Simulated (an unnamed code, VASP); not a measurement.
## Ta2NOF (Ta2NOF MXene monolayer) in two plane-wave programs

Wanted: the spread between two codes on one cell, functional and k mesh. The structure shown is the start of the unnamed-code relaxation below; VASP solves that cell, so the two are compared at the walk's first step.

Calculated with the unnamed code; plane waves, with VASP 6.6.1 beside it; LDA.

## (1) Starting point

The cell holds 5 atoms: 1 F, 2 Ta, 1 N and 1 O. Its edges and angles: a = 3.155 Å, b = 3.155 Å, c = 40.551 Å, α = 90.0°, β = 90.0°, γ = 120.0°. Vacuum lies along c.

As a file:

```cif
data_structure
_symmetry_space_group_name_H-M 'P 1'
_symmetry_Int_Tables_number 1
_cell_length_a 3.1546
_cell_length_b 3.1546
_cell_length_c 40.5510
_cell_angle_alpha 90.000
_cell_angle_beta 90.000
_cell_angle_gamma 120.000
_cell_volume 349.47
loop_
_atom_site_label
_atom_site_type_symbol
_atom_site_fract_x
_atom_site_fract_y
_atom_site_fract_z
_atom_site_occupancy
F1 F 0.33333 0.66667 0.44142 1
Ta2 Ta 0.66667 0.33333 0.46720 1
Ta3 Ta 0.33333 0.66667 0.52859 1
N4 N 0.00000 0.00000 0.49789 1
O5 O 0.66667 0.33333 0.55858 1
```

## (2) the unnamed code: relaxation, LDA

The unnamed code runs on its default PAW (the set named soft_2) files.

The two programs are compared at the cell with which this relaxation starts, whose forces are those of its first step.

Input file input.yaml:

```yaml
crystal:
  lattice:
    - [3.15458, 0.0, 0.0]
    - [-1.57729, 2.7319464183, 0.0]
    - [0.0, 0.0, 40.5509642317]
  atoms:
    - { symbol: F, position: [0.3333333333, 0.6666666667, 0.4414198365] }
    - { symbol: Ta, position: [0.6666666667, 0.3333333333, 0.4671999046] }
    - { symbol: "N", position: [0.0, 0.0, 0.4978949386] }
    - { symbol: Ta, position: [0.3333333333, 0.6666666667, 0.5285899725] }
    - { symbol: O, position: [0.6666666667, 0.3333333333, 0.5585801635] }
  periodic: [true, true, false]
kpoints:
  mp_grid: { grid: [12, 12, 1] }
hamiltonian:
  xc: lda
scf:
  occupations: { method: fermi_dirac, width: 0.05 }
  convergence: { dr2_threshold: 1.0e-09 }
relax:
  f_tol: 0.004
  max_steps: 90
  cell: {}
output:
  write_potential: true
  write_density: true
  volumetric_format: npy
```

On the command line:

```sh
$ dft run input.yaml --threads 2 --pin off --max-ram 3072MiB --backend cpu --events-out ev --progress --plain --runs-dir out
```

Numbers of over 12 decimals in the logs are rounded to 6 here.

Log:

```text
Warning: relax.cell: scf.convergence.dr2_threshold = 1e-9 eV is looser than the 2.29788973243e-10 eV advised for a relaxation that steers and ends on the stress (1e-10 eV for each atom of the cell: 5, times the square of relax.cell.stress_2d_tol = 0.05 N/m over 14.8 Å (the atoms' height at the walk's start and 5 Å past either face), 3.390e-2 GPa, over a crystal's default 0.05). What an SCF threshold leaves in a stress goes as its square root, and in the free energy as the threshold itself, and one threshold admits the most on a small cell: [figures from the program's tests cut] Set scf.convergence.dr2_threshold to 2.29788973243e-10 eV or tighter. [rest of the remark cut]
Engine: dft, x86_64-unknown-linux-gnu
Pseudopotentials: kind: paw
Pseudopotential: F, paw, valence charge 7, recommended cutoff 420 eV (normal), F.paw
Pseudopotential: Ta, paw, valence charge 13, recommended cutoff 420 eV (normal), Ta.paw
Pseudopotential: N, paw, valence charge 5, recommended cutoff 420 eV (normal), N.paw
Pseudopotential: O, paw, valence charge 6, recommended cutoff 420 eV (normal), O.paw
Functional definition: SPW92
  exchange = slater_x
  correlation = pw_c
Crystal: 5 atoms, lattice volume = 349.474 Å³
Basis set: ecut = 420 eV, 6771 PW (Γ)
Bands: 27, of which v1, the nominal top of the filled ones, is band 22 counted from 1 (21 counted from 0)
Symmetry: 6 space group operations
Space group: P3m1 (ITA 156), of the structure as read, at distance tolerance 7.0e-5 Å
k-points: 19 of 144 (time reversal used)
Non-local potential: F, projectors of the file, l = 0: 2, l = 1: 2, l = 2: 1
Non-local potential: Ta, projectors of the file, l = 0: 3, l = 1: 2, l = 2: 2, l = 3: 1
Non-local potential: N, projectors of the file, l = 0: 2, l = 1: 2, l = 2: 1
Non-local potential: O, projectors of the file, l = 0: 2, l = 1: 2, l = 2: 1
PAW form: soft (Blöchl's): semilocal exchange-correlation on the pseudo side does not see the compensation charge
PAW frozen core: F, regenerated for the run's functional, and the local potential with it (the file was generated under x = pbe(κ = 0.804, μ = 0.219515), c = pbe(β = 0.066725))
PAW frozen core: Ta, regenerated for the run's functional, and the local potential with it (the file was generated under x = pbe(κ = 0.804, μ = 0.219515), c = pbe(β = 0.066725))
PAW frozen core: N, regenerated for the run's functional, and the local potential with it (the file was generated under x = pbe(κ = 0.804, μ = 0.219515), c = pbe(β = 0.066725))
PAW frozen core: O, regenerated for the run's functional, and the local potential with it (the file was generated under x = pbe(κ = 0.804, μ = 0.219515), c = pbe(β = 0.066725))
PAW one-centre angular grid: F, 110 points (default); XC on 64 Gauss nodes
PAW one-centre angular grid: Ta, 590 points (default); XC on 64 Gauss nodes
PAW one-centre angular grid: N, 110 points (default); XC on 64 Gauss nodes
PAW one-centre angular grid: O, 110 points (default); XC on 64 Gauss nodes
Initial density: superposition of atomic densities (neutral atoms: chi_scale 0, normalization atom), corrected by the library's trained network
Initial wavefunctions: pseudopotential atomic-orbital guess
Functional: x = slater, c = lda
SCF iter   1: F=—  HF=-21090.463841 eV  |F-HF|=—  |Δ(HF+E_count)|=         —  Δρ=9.32e-3  dr2=1.14e0  ethr=1.77e-3  ⟨swp⟩=13.2  Hψ=4063  notcnv=0
preconditioner: auto → LDOS  [metal: Δε(μ)=0.072 eV  Ē_g=9.428 eV  σ=0.050 eV  W_gap=0.33  n_scr=24 (ndim 8)  ℏωp=10.1 eV  f_vac=0.810  D(μ)=2.83/eV (n_scr^D=14)  β→1.0]
SCF iter   2: F=—  HF=-21090.404582 eV  |F-HF|=—  |Δ(HF+E_count)|=   5.93e-2  Δρ=6.39e-3  dr2=2.27e-1  ethr=1.77e-3  ⟨swp⟩=3.5  Hψ=1030  notcnv=0
SCF iter   3: F=—  HF=-21090.382342 eV  |F-HF|=—  |Δ(HF+E_count)|=   2.22e-2  Δρ=1.15e-3  dr2=6.20e-3  ethr=5.16e-4  ⟨swp⟩=2.9  Hψ=946  notcnv=0
SCF iter   4: F=—  HF=-21090.382683 eV  |F-HF|=—  |Δ(HF+E_count)|=   3.40e-4  Δρ=3.50e-4  dr2=1.25e-3  ethr=1.41e-5  ⟨swp⟩=3.7  Hψ=1319  notcnv=0
SCF iter   5: F=—  HF=-21090.382626 eV  |F-HF|=—  |Δ(HF+E_count)|=   5.69e-5  Δρ=1.38e-4  dr2=3.45e-4  ethr=2.83e-6  ⟨swp⟩=3.5  Hψ=1087  notcnv=0
SCF iter   6: F=—  HF=-21090.382608 eV  |F-HF|=—  |Δ(HF+E_count)|=   1.81e-5  Δρ=5.80e-5  dr2=7.81e-5  ethr=7.83e-7  ⟨swp⟩=3.2  Hψ=953  notcnv=0
[...]
preconditioner: auto → LDOS  [metal: Δε(μ)=0.103 eV  Ē_g=10.139 eV  σ=0.050 eV  W_gap=0.40  n_scr=24 (ndim 8)  ℏωp=10.3 eV  f_vac=0.816  D(μ)=1.26/eV (n_scr^D=10)  β→1.0]
SCF iter   2: F=—  HF=-21091.882770 eV  |F-HF|=—  |Δ(HF+E_count)|=   6.01e-7  Δρ=5.84e-5  dr2=1.70e-5  ethr=7.84e-8  ⟨swp⟩=3.1  Hψ=941  notcnv=0
SCF iter   3: F=—  HF=-21091.882772 eV  |F-HF|=—  |Δ(HF+E_count)|=   1.82e-6  Δρ=1.70e-5  dr2=8.95e-7  ethr=3.86e-8  ⟨swp⟩=2.8  Hψ=843  notcnv=0
SCF iter   4: F=—  HF=-21091.882933 eV  |F-HF|=—  |Δ(HF+E_count)|=   1.61e-4  Δρ=7.03e-6  dr2=2.98e-7  ethr=2.03e-9  ⟨swp⟩=3.8  Hψ=1118  notcnv=0
SCF iter   5: F=—  HF=-21091.882933 eV  |F-HF|=—  |Δ(HF+E_count)|=   1.36e-8  Δρ=1.43e-6  dr2=3.58e-9  ethr=6.78e-10  ⟨swp⟩=2.8  Hψ=827  notcnv=0
SCF iter   6: F=-21091.882933 eV  HF=-21091.882933 eV  |F-HF|=8.59e-10  |Δ(HF+E_count)|=   7.07e-9  Δρ=3.04e-7  dr2=2.57e-10  ethr=2.27e-12  ⟨swp⟩=16.6  Hψ=5743  notcnv=0
SCF 10 converged in 6 iterations: F = -21091.882933 eV  dr2 = 2.57e-10
relax step  10: F+E_penalty+E_count = -21091.88293317 eV  Δ(F+E_penalty+E_count) = -3.568e-4 eV  max|allowed force component| = 2.268e-3 eV/Å  Δτ_max = 0.0014 Å  P = -0.007 N/m  Ω = 339.210 Å³  energy of the carried Pulay correction = +3.067e-4 eV  fix = [c, alpha, beta]  reactions: c -0.000 N/m  (6 SCF iters, accepted)
iter 1 solved again at ethr=2.41e-7 eV; its pass at ethr=3.10e-3 eV (dr2=1.06e-4 eV) is discarded
SCF iter   1: F=—  HF=-21091.882495 eV  |F-HF|=—  |Δ(HF+E_count)|=         —  Δρ=4.71e-6  dr2=1.66e-8  ethr=2.41e-7  ⟨swp⟩=7.4  Hψ=6914  notcnv=0
eigensolver tolerance schedule: the retry pair's looser diagonalisation over-reported the residual by 6400.46 of it (diagonalisation noise at 0.99 of the residual, at the tolerance the schedule requests for it); recorded, not acted on — ethr = c·dr2/N_el stays at c = 1.0e-1
preconditioner: auto → LDOS  [metal: Δε(μ)=0.104 eV  Ē_g=10.139 eV  σ=0.050 eV  W_gap=0.40  n_scr=24 (ndim 8)  ℏωp=10.3 eV  f_vac=0.816  D(μ)=1.26/eV (n_scr^D=10)  β→1.0]
SCF iter   2: F=—  HF=-21091.882659 eV  |F-HF|=—  |Δ(HF+E_count)|=   1.63e-4  Δρ=4.28e-6  dr2=5.60e-8  ethr=3.76e-11  ⟨swp⟩=7.1  Hψ=2452  notcnv=0
SCF iter   3: F=—  HF=-21091.882659 eV  |F-HF|=—  |Δ(HF+E_count)|=   8.52e-9  Δρ=1.21e-6  dr2=8.36e-9  ethr=3.76e-11  ⟨swp⟩=4.4  Hψ=1066  notcnv=0
SCF iter   4: F=-21091.882659 eV  HF=-21091.882659 eV  |F-HF|=3.97e-10  |Δ(HF+E_count)|=   1.15e-9  Δρ=3.94e-7  dr2=7.66e-10  ethr=2.27e-12  ⟨swp⟩=19.3  Hψ=6031  notcnv=0
SCF 11 converged in 4 iterations: F = -21091.882659 eV  dr2 = 7.66e-10
relax step  11: F+E_penalty+E_count = -21091.88265857 eV  Δ(F+E_penalty+E_count) = +2.746e-4 eV  max|allowed force component| = 2.286e-3 eV/Å  Δτ_max = 0.0000 Å  P = -0.010 N/m  Ω = 339.210 Å³  fix = [c, alpha, beta]  reactions: c -0.000 N/m  stress off target by 1.04e-2 N/m on what of the cell is left free  SCF on the basis re-selected at this cell (its energy is not comparable with the rows above)  (4 SCF iters)
basis re-selected at this cell: Δ(F+E_penalty+E_count) = +2.746e-4 eV, ΔP = -0.004 N/m vs the last step (what re-selecting the basis moved, of the pressure what is left beyond the Pulay correction that the steps carried, after the strain that the cell walked since its last selection, with what the two solves' SCF thresholds leave and, on support functions, any second-order correction that the steps lacked; it is no m [...]
WARN: The output density's exchange-correlation potential varies sharply where the density is thin. Do not read a vacuum level from v_tot or v_xc, or from such a field of the output density. On a cell that repeats whose density bears no net charge and no dipole along the vacuum's axis use v_es (v_loc + v_h of the components); under efield.dipole_correction with no amplitude use v_es + v_field, which holds any externa [...]
SCF converged after 4 iterations
Free energy (F): -21091.882659 eV
Harris-Foulkes:  -21091.882659 eV  (|F-HF|=3.97e-10)
Internal energy: -21091.872922 eV  (E = F + TS)
E sigma→0 (E₀):  -21091.877790 eV
Entropy (-TS):   -0.009737 eV (-1.947 meV/atom)
Fermi energy:    -4.627749 eV
--- Per-component energies (eV) ---
  E_band       = -1175.185577
  E_kinetic    = 1253.156317
  E_local      = -175831.950457  (includes V_loc(G=0)·N_el)
  E_nonlocal   = 214.792881
  E_hartree    = 87116.247536
  E_xc         = -646.131460
  E_vxc        = -681.519496  (∫ρ·V_xc dr)
  E_paw        = -16752.241522  (= ΣΔE_a)
  E_vpaw       = -362.167539  (= ΣTr[D̂ρ^β])
  E_aug_tail   = 0.004923  (compensation charges beyond the density's cutoff)
  E_ewald      = 83553.440838
  E_core_change = 0.808023  (= ΣΔE_core)
  E_smearing   = -0.009737  (= −TS)
  E_closure    = -0.000000  (closes the sum)
  Σ components = -21091.882659   (vs F -21091.882659, Δ=0.00e0)
--- Forces (eV/Å), atoms counted from 1 ---
  atom   1  F      0.00000000     0.00000000     0.00001351
  atom   2  Ta    -0.00000000     0.00000000    -0.00207001
  atom   3  N      0.00000000    -0.00000000     0.00106551
  atom   4  Ta     0.00000000     0.00000000     0.00082446
  atom   5  O     -0.00000000     0.00000000     0.00124743
  max |Σ_I F_I| component: 1.08e-3 eV/Å
--- 2D stress c σ (N/m, compression-positive) ---
       -0.010426       0.000000      -0.000000
        0.000000      -0.010426      -0.000000
       -0.000000      -0.000000      -0.000000
  P = ½ c Tr σ = -0.0104 N/m
--- Band table (eV; the first three rows and the last of 19) ---
  k-point 0: bands = [... 18 lower, -9.7714, -9.7546, -6.2698, -6.2698, -5.1941, -3.6019, -3.3856, -3.0642, ... 1 higher]
  k-point 1: bands = [... 18 lower, -9.8491, -9.5029, -6.4453, -6.1107, -5.1285, -3.6684, -3.2659, -2.9046, ... 1 higher]
  k-point 2: bands = [... 18 lower, -9.9995, -9.3824, -6.8125, -5.6549, -5.1464, -3.5373, -2.9937, -2.5721, ... 1 higher]
  k-point 18: bands = [... 18 lower, -9.9935, -9.8018, -5.6803, -5.3874, -4.9416, -2.6942, -2.4422, -1.6245, ... 1 higher]
  the weakly bound empty levels are not read free of the cell's end (no_gap_told)
--- Relaxed structure (9 steps of the walk, 9 accepted, 2 SCFs on fresh bases) ---
  F+E_penalty+E_count = -21091.88265857 eV   max|allowed force component| = 2.286e-3 eV/Å   (the final SCF, on the basis selected at the relaxed cell)
  cell:  # Å, volume = 339.2102 Å³
    - [3.107911, 0, 0]
    - [-1.553955, 2.691530, 0]
    - [0, 0, 40.5509642317]
  atoms:
    - { symbol: F, position: [0.333333, 0.666667, 0.439234] }
    - { symbol: Ta, position: [0.666667, 0.333333, 0.473282] }
    - { symbol: N, position: [9.680116794974417e-19, 0, 0.498912] }
    - { symbol: Ta, position: [0.333333, 0.666667, 0.528390] }
    - { symbol: O, position: [0.666667, 0.333333, 0.553867] }
```

It took 88 s on 2 threads of AMD EPYC 7B13 (Zen 3), shared host; peak memory 0.6 GiB.

[end of part 1 of 2]

[Lines on the potential files, build, host, timing and source positions are cut from VASP's logs without a mark.]

[Logs are printed without paths, hosts, clocks, repeated set-up lines and the standing remarks that a program may print on its own settings, such as how far it seeks lower states.]

[Hosts, paths, dates, database ids (printed as entryN), source tags and the programs' standing remarks are cut or masked in the printed files.]

[VASP runs that did not converge can be left out without a line of their own.]
